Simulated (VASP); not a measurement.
Consider the following.

```yaml
crystal:
  lattice:
    - [3.82920, 0.00000, 0.00000]
    - [0.00000, 3.82920, 0.00000]
    - [0.00000, 0.00000, 3.82920]
  atoms:
    - { symbol: Cr, position: [0.50000, 0.00000, 0.50000] }
    - { symbol: Cr, position: [0.00000, 0.50000, 0.50000] }
    - { symbol: Cr, position: [0.50000, 0.50000, 0.00000] }
    - { symbol: Ga, position: [0.00000, 0.00000, 0.00000] }
    - { symbol: N, position: [0.50000, 0.50000, 0.50000] }
```

The numbers are results of PBEsol GGA, VASP's PBE PAW potentials (set 64) (plane waves; VASP 6.6.1), not measurements. Settings: 400 eV cut-off, 7×7×7 Γ-centred mesh, Gaussian smearing of 0.14 eV, potentials Cr_pv Ga_d N.

At this cut-off the stress carries a Pulay error, which pulls relaxed volumes low. The run has a spin-polarised start. The moments fell to zero, so the result is for a non-magnetic state. Other spin orders were not tried in this run.

Give the stress tensor in GPa (positive for a compressed cell).

```
-12.05    0.00    0.00
  0.00  -12.05    0.00
  0.00    0.00  -12.05
```
The pressure is its mean diagonal, -12.05 GPa.

The structure comes from a computed database's Cr3GaN entry (Pm-3m); how it stands against other phases isn't given here. The cell was not relaxed at this level.
